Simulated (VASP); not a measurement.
# ScZn (Pm-3m) in VASP: a series of runs, part 2 of 3

VASP 6.6.1. Earlier steps stand in the parts before.

## Step 3: Single point, PBEsol

This run uses another cell than the first one, of 17.70 Å³/atom.

INCAR

```
ALGO = Normal
EDIFF = 1E-6
ENCUT = 500
GGA = PS
GGA_COMPAT = F
ISIF = 2
ISMEAR = 0
LASPH = T
LCHARG = F
LREAL = F
LWAVE = F
NBANDS = 18
NELM = 120
PREC = Accurate
SIGMA = 0.1
```

KPOINTS

```
k-points
0
Gamma
  6 6 6
```

POSCAR

```
ScZn
1.0
    3.2834168055      0.0000000000      0.0000000000
    0.0000000000      3.2834168055      0.0000000000
    0.0000000000      0.0000000000      3.2834168055
Sc Zn
1 1
Direct
    0.0000000000      0.0000000000      0.0000000000
    0.5000000000      0.5000000000      0.5000000000
```

Potentials or basis: VASP PAW PBE potentials, release 64 (Sc_sv, Zn).

Started as:

```
cat potpaw_PBE.64/Sc_sv/POTCAR potpaw_PBE.64/Zn/POTCAR > POTCAR
mpirun -np 1 vasp_std > vasp.out
```

OUTCAR:

```text
EDIFF = 1E-6
   ENCUT = 500
   GGA = PS
   ISIF = 2
   ISMEAR = 0
   LASPH = T
   LREAL = F
   NELM = 120
   PREC = Accurate

 ion  position               nearest neighbor table
   1  0.000  0.000  0.000-   2 2.84   2 2.84   2 2.84   2 2.84   2 2.84   2 2.84   2 2.84   2 2.84

   2  0.500  0.500  0.500-   1 2.84   1 2.84   1 2.84   1 2.84   1 2.84   1 2.84   1 2.84   1 2.84

  LATTYP: Found a simple cubic cell.
 ALAT       =     3.2834168055

  Lattice vectors:

 A1 = (   3.2834168055,   0.0000000000,   0.0000000000)
 A2 = (   0.0000000000,   3.2834168055,   0.0000000000)
 A3 = (   0.0000000000,   0.0000000000,   3.2834168055)

Analysis of symmetry for initial positions (statically):
=====================================================================
 Subroutine PRICEL returns:
 Original cell was already a primitive cell.

 Routine SETGRP: Setting up the symmetry group for a
 simple cubic supercell.

 Subroutine GETGRP returns: Found 48 space group operations
 (whereof 48 operations were pure point group operations)
 out of a pool of 48 trial point group operations.

The static configuration has the point symmetry O_h .

Analysis of symmetry for dynamics (positions and initial velocities):
=====================================================================
 Subroutine PRICEL returns:
 Original cell was already a primitive cell.

 Routine SETGRP: Setting up the symmetry group for a
 simple cubic supercell.

 Subroutine GETGRP returns: Found 48 space group operations
 (whereof 48 operations were pure point group operations)
 out of a pool of 48 trial point group operations.

The dynamic configuration has the point symmetry O_h .

 Subroutine INISYM returns: Found 48 space group operations
 (whereof 48 operations are pure point group operations),
 and found     1 'primitive' translations

----------------------------------------------------------------------------------------

                                     Primitive cell

  volume of cell :      35.3979

  direct lattice vectors                    reciprocal lattice vectors
     3.283416805  0.000000000  0.000000000     0.304560785  0.000000000  0.000000000
     0.000000000  3.283416805  0.000000000     0.000000000  0.304560785  0.000000000
     0.000000000  0.000000000  3.283416805     0.000000000  0.000000000  0.304560785

  length of vectors
     3.283416805  3.283416805  3.283416805     0.304560785  0.304560785  0.304560785

  position of ions in fractional coordinates (direct lattice)
     0.000000000  0.000000000  0.000000000
     0.500000000  0.500000000  0.500000000

  ion indices of the primitive-cell ions
   primitive index   ion index
                 1           1
                 2           2

----------------------------------------------------------------------------------------

 KPOINTS: k-points

Automatic generation of k-mesh.
 Grid dimensions read from file:
 generate k-points for:    6    6    6

 Generating k-lattice:

  Cartesian coordinates                     Fractional coordinates (reciprocal lattice)
     0.050760131  0.000000000  0.000000000     0.166666667  0.000000000  0.000000000
     0.000000000  0.050760131  0.000000000     0.000000000  0.166666667  0.000000000
     0.000000000  0.000000000  0.050760131     0.000000000  0.000000000  0.166666667

  Length of vectors
     0.050760131  0.050760131  0.050760131

  Shift w.r.t. Gamma in fractional coordinates (k-lattice)
     0.000000000  0.000000000  0.000000000

 Subroutine IBZKPT returns following result:
 ===========================================

 Found     20 irreducible k-points:

 Following reciprocal coordinates:
            Coordinates               Weight
  0.000000  0.000000  0.000000      1.000000
  0.166667  0.000000  0.000000      6.000000
  0.333333  0.000000  0.000000      6.000000
  0.500000  0.000000  0.000000      3.000000
  0.166667  0.166667  0.000000     12.000000
  0.333333  0.166667  0.000000     24.000000
[... 12 lines left out ...]
  0.500000  0.500000  0.333333      6.000000
  0.500000  0.500000  0.500000      1.000000
   k-points           NKPTS =     20   k-points in BZ     NKDIM =     20   number of bands    NBANDS=     18
   number of dos      NEDOS =    301   number of ions     NIONS =      2
   total plane-waves  NPLWV =  13824
   dimension x,y,z NGX =    24 NGY =   24 NGZ =   24
   dimension x,y,z NGXF=    48 NGYF=   48 NGZF=   48
   ions per type =               1   1
   NGX,Y,Z   is equivalent  to a cutoff of  12.15, 12.15, 12.15 a.u.
   NGXF,Y,Z  is equivalent  to a cutoff of  24.30, 24.30, 24.30 a.u.
 SYSTEM =  unknown system
   PREC   = accura    normal or accurate (medium, high low for compatibility)
   ISTART =      0    job   : 0-new  1-cont  2-samecut
   ICHARG =      2    charge: 1-file 2-atom 10-const
   ISPIN  =      1    spin polarized calculation?
   LNONCOLLINEAR =      F non collinear calculations
   LSORBIT =      F    spin-orbit coupling
   LASPH  =      T    aspherical Exc in radial PAW
   ENCUT  =  500.0 eV  36.75 Ry    6.06 a.u.   5.99  5.99  5.99*2*pi/ulx,y,z
   NELM   =    120;   NELMIN=  2; NELMDL= -5     # of ELM steps
   EDIFF  = 0.1E-05   stopping-criterion for ELM
   LREAL  =      F    real-space projection
   EDIFFG = 0.1E-04   stopping-criterion for IOM
   NSW    =      0    number of steps for IOM
   IBRION =     -1    ionic relax: 0-MD 1-quasi-New 2-CG
   NFREE  =      0    steps in history (QN), initial steepest desc. (CG)
   ISIF   =      2    stress and relaxation
   ISYM   =      2    0-nonsym 1-usesym 2-fastsym
   POTIM  = 0.5000    time-step for ionic-motion
   TEBEG  =    0.0;   TEEND  =   0.0 temperature during run
   PSTRESS=    0.0 pullay stress
   NELECT =      23.0000    total number of electrons
   NUPDOWN=      -1.0000    fix difference up-down
   EMIN   =  10.00;   EMAX   =-10.00  energy-range for DOS
   EFERMI =   0.00;   METHOD = LEGACY
   ISMEAR =     0;   SIGMA  =   0.10  broadening in eV -4-tet -1-fermi 0-gaus
   EFERMI_NEDOS =   21; number of points for ismear=-14 and -15
   IALGO  =     38    algorithm
   IMIX   =      4    mixing-type and parameters
     AMIX     =   0.40;   BMIX     =  1.00
     AMIX_MAG =   1.60;   BMIX_MAG =  1.00
  volume/ion in A,a.u.               =      17.70       119.44
  Fermi-wavevector in a.u.,A,eV,Ry     =   1.417941  2.679520 27.355276  2.010556
  Thomas-Fermi vector in A             =   2.539118
   LORBIT       =      0    0 simple, 1 ext, 2 COOP (PROOUT), +10 PAW based schemes
   GGA     = PS    functional components
   LHFCALC =     F    Hartree Fock is set to
   AEXX    =    0.0000 exact exchange contribution
   IVDW    =     0    specifies the selected vdW correction
   LEPSILON=     F    determine dielectric tensor
   LRPA    =     F    only Hartree local field effects (RPA)
 non-spin polarized calculation
 Gauss-broadening in eV      SIGMA  =   0.10
  energy-cutoff  :      500.00
  volume of cell :       35.40
 maximum number of plane-waves:       922
 NGX is ok and might be reduce to    24
   NGX = 11   NGY = 11   NGZ = 11

 number of electron      22.9999971 magnetization

 Free energy of the ion-electron system (eV)
  ---------------------------------------------------
  ext. energy  EPLUGINS =         0.00000000
  ---------------------------------------------------
  free energy    TOTEN  =        -8.97711274 eV

  energy without entropy =       -8.96440921  energy(sigma->0) =       -8.97076097

 E-fermi :   3.9175     XC(G=0): -11.2179

 val. band max:        3.9017988314   @ k =   0.5000   0.3333   0.0000
 cond. band min:       3.9284880917   @ k =   0.1667   0.1667   0.1667
 fundamental gap:      0.0266892603
 Fermi energy:         3.9174936383

 k-point     1 :       0.0000    0.0000    0.0000
  band No.  band energies     occupation
      1     -45.3966      2.00000
      2     -24.0280      2.00000
      3     -24.0280      2.00000
      4     -24.0280      2.00000
      5      -3.9700      2.00000
      6      -3.3669      2.00000
[... 10 lines left out ...]
     17       9.5733      0.00000
     18       9.5733      0.00000
[... 379 lines left out ...]
 k-point    20 :       0.5000    0.5000    0.5000
  band No.  band energies     occupation
      1     -45.3379      2.00000
      2     -24.1922      2.00000
      3     -24.1922      2.00000
      4     -24.1922      2.00000
      5      -3.2488      2.00000
      6      -3.2488      2.00000
[... 10 lines left out ...]
     17       9.2009      0.00000
     18       9.2009      0.00000

------------------------ aborting loop because EDIFF is reached ----------------------------------------

  FORCE on cell =-STRESS in cart. coord.  units (eV):
  Direction    XX          YY          ZZ          XY          YZ          ZX
  --------------------------------------------------------------------------------------
  -------------------------------------------------------------------------------------
  Total        0.3327642      0.3327642      0.3327642     -0.0000000     -0.0000000      0.0000000
  in kB       15.0615295     15.0615295     15.0615295     -0.0000000     -0.0000000      0.0000000
  external PRESSURE =      15.0615295 kB  Pullay stress =       0.0000000 kB

 VOLUME and BASIS-vectors are now :
 -----------------------------------------------------------------------------
  energy-cutoff  :      500.00
  volume of cell :       35.40
      direct lattice vectors                 reciprocal lattice vectors
     3.283416805  0.000000000  0.000000000     0.304560785  0.000000000  0.000000000
     0.000000000  3.283416805  0.000000000     0.000000000  0.304560785  0.000000000
     0.000000000  0.000000000  3.283416805     0.000000000  0.000000000  0.304560785

 POSITION                                       TOTAL-FORCE (eV/Angst)
 -----------------------------------------------------------------------------------
      0.00000      0.00000      0.00000         0.000000      0.000000      0.000000
      1.64171      1.64171      1.64171         0.000000      0.000000      0.000000
 -----------------------------------------------------------------------------------
    total drift:                                0.000000      0.000000     -0.000000

  FREE ENERGIE OF THE ION-ELECTRON SYSTEM (eV)
  ---------------------------------------------------
  free  energy   TOTEN  =        -8.9771127401 eV

  energy  without entropy=       -8.9644092060  energy(sigma->0) =       -8.97076097
```

stdout:

```text
POSCAR found type information on POSCAR ScZn
 POSCAR found :  2 types and       2 ions
 scaLAPACK will be used
 -----------------------------------------------------------------------------
|                                                                             |
|                                                                             |
|     You enforced a specific xc type in the INCAR file but a different       |
|     I HOPE YOU KNOW WHAT YOU ARE DOING!                                     |
|                                                                             |
 -----------------------------------------------------------------------------

 LDA part: xc-table for (Slater+PW92), standard interpolation
 POSCAR, INCAR and KPOINTS ok, starting setup
 FFT: planning ... GRIDC
 FFT: planning ... GRID_SOFT
 FFT: planning ... GRID
 WAVECAR not read
 entering main loop
```

Wall time 13 s (1 thread of Intel Xeon Platinum 8375C at 2.90GHz (Ice Lake), shared host); peak memory 0.14 GiB.

What came out:

| Quantity | Value |
| --- | --- |
| Free energy | -8.9771 eV |
| Pressure | 1.5 GPa |
| Band gap on the k mesh | zero (an odd number of electrons rules out a gap without spin polarisation) |

Caveat: the PAW data sets were made with another functional, which shifts forces and pressure a little.

[end of part 2 of 3]
